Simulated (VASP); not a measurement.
Calculation: PBE GGA with D4 dispersion, VASP's PBE PAW potentials (set 64) (plane waves; VASP 6.6.1).

VASP input:

**KPOINTS**
```
Regular mesh
0
G
9 9 9
0 0 0
```

INCAR:
```
! general
SYSTEM = Be2C
PREC   = Accurate
ENCUT  = 520
LREAL  = .FALSE.
LASPH  = .TRUE.   ! aspherical one-centre terms

! electronic loop
EDIFF  = 1E-7
NELM   = 100   ! most electronic steps
ALGO   = Normal   ! blocked Davidson

! smearing
ISMEAR = 0   ! Gaussian
SIGMA  = 0.05   ! width (eV)

! functional
GGA    = PE
IVDW   = 13   ! D4

! ions
ISIF   = 2

! output
LWAVE  = .FALSE.
LCHARG = .FALSE.
```

### POSCAR
```
Be2C
1
    0.0000000000     2.1746832486     2.1746832486
    2.1746832486     0.0000000000     2.1746832486
    2.1746832486     2.1746832486     0.0000000000
Be C
2 1
Direct
  0.2500000000   0.2500000000   0.2500000000
  0.7500000000   0.7500000000   0.7500000000
  0.0000000000   1.0000000000   0.0000000000
```

POTCAR, in this order: Be C (PBE.64 set). Program: vasp_std.

The run wrote:

File OUTCAR:
```
 ion  position               nearest neighbor table
   1  0.250  0.250  0.250-   3 1.88   3 1.88   3 1.88   3 1.88   2 2.17   2 2.17   2 2.17   2 2.17
                             2 2.17   2 2.17
   2  0.750  0.750  0.750-   3 1.88   3 1.88   3 1.88   3 1.88   1 2.17   1 2.17   1 2.17   1 2.17
                             1 2.17   1 2.17
   3  0.000  0.000  0.000-   2 1.88   2 1.88   2 1.88   1 1.88   2 1.88   1 1.88   1 1.88   1 1.88
  LATTYP: Found a face centered cubic cell.
 ALAT       =     4.3493664972
 Subroutine PRICEL returns:
 Original cell was already a primitive cell.
 Subroutine GETGRP returns: Found 48 space group operations
The static configuration has the point symmetry O_h .
The dynamic configuration has the point symmetry O_h .
 Subroutine INISYM returns: Found 48 space group operations
 Subroutine IBZKPT returns following result:
 Found     35 irreducible k-points:

 Following reciprocal coordinates:
            Coordinates               Weight
  0.000000  0.000000  0.000000      1.000000
  0.111111  0.000000  0.000000      8.000000
  0.222222  0.000000  0.000000      8.000000
  0.333333  0.000000  0.000000      8.000000
  0.444444  0.000000  0.000000      8.000000
  0.111111  0.111111  0.000000      6.000000
  0.222222  0.111111  0.000000     24.000000
  0.333333  0.111111  0.000000     24.000000
  0.444444  0.111111  0.000000     24.000000
 -0.444444  0.111111  0.000000     24.000000
 -0.333333  0.111111  0.000000     24.000000
 -0.222222  0.111111  0.000000     24.000000
 -0.111111  0.111111  0.000000     12.000000
  0.222222  0.222222  0.000000      6.000000
  0.333333  0.222222  0.000000     24.000000
  0.444444  0.222222  0.000000     24.000000
 -0.444444  0.222222  0.000000     24.000000
 -0.333333  0.222222  0.000000     24.000000
 -0.222222  0.222222  0.000000     12.000000
  0.333333  0.333333  0.000000      6.000000
  0.444444  0.333333  0.000000     24.000000
...
```

OSZICAR:
```
       N       E                     dE             d eps       ncg     rms          rms(c)
DAV:   1     0.474942490285E+01    0.47494E+01   -0.40314E+03   560   0.916E+02
DAV:   2    -0.181431188270E+02   -0.22893E+02   -0.20582E+02   880   0.126E+02
DAV:   3    -0.185414048303E+02   -0.39829E+00   -0.39087E+00   688   0.175E+01
DAV:   4    -0.185433415644E+02   -0.19367E-02   -0.19367E-02   864   0.122E+00
DAV:   5    -0.185433428106E+02   -0.12462E-05   -0.12462E-05   672   0.226E-02    0.530E+00
DAV:   6    -0.175155859709E+02    0.10278E+01   -0.41694E+00   584   0.114E+01    0.211E+00
DAV:   7    -0.174626953651E+02    0.52891E-01   -0.14659E-01   792   0.315E+00    0.124E+00
DAV:   8    -0.174536437959E+02    0.90516E-02   -0.97802E-03   576   0.147E+00    0.146E-01
DAV:   9    -0.174536836986E+02   -0.39903E-04   -0.54752E-05   920   0.711E-02    0.114E-01
DAV:  10    -0.174537292085E+02   -0.45510E-04   -0.13183E-04   624   0.101E-01    0.115E-02
DAV:  11    -0.174537259388E+02    0.32697E-05   -0.36837E-05   656   0.342E-02    0.309E-03
DAV:  12    -0.174537257252E+02    0.21360E-06   -0.14145E-06   656   0.102E-02    0.127E-03
DAV:  13    -0.174537257398E+02   -0.14577E-07   -0.89750E-08   432   0.254E-03
   1 F= -.17932156E+02 E0= -.17932156E+02  d E =-.221533E-14
```

### OUTCAR
```
------------------------ aborting loop because EDIFF is reached ----------------------------------------
  Edisp (eV):   -0.47843
  FORCE on cell =-STRESS in cart. coord.  units (eV):
  Direction    XX          YY          ZZ          XY          YZ          ZX
  --------------------------------------------------------------------------------------
  Total      -0.78346    -0.78346    -0.78346     0.00000     0.00000    -0.00000
  in kB     -61.02507   -61.02507   -61.02507     0.00000     0.00000    -0.00000
  external pressure =      -61.03 kB  Pullay stress =        0.00 kB
  volume of cell :       20.57
      direct lattice vectors                 reciprocal lattice vectors
     0.000000000  2.174683249  2.174683249    -0.229918541  0.229918541  0.229918541
     2.174683249  0.000000000  2.174683249     0.229918541 -0.229918541  0.229918541
     2.174683249  2.174683249  0.000000000     0.229918541  0.229918541 -0.229918541
  FREE ENERGIE OF THE ION-ELECTRON SYSTEM (eV)
  ---------------------------------------------------
  free  energy   TOTEN  =       -17.9321559483 eV

  energy  without entropy=      -17.9321559483  energy(sigma->0) =      -17.93215595
```
(Selected blocks of OUTCAR.)

The compound is Be2C in the antifluorite structure. This cell is one point of a volume scan, at 1.03 of the reference volume.
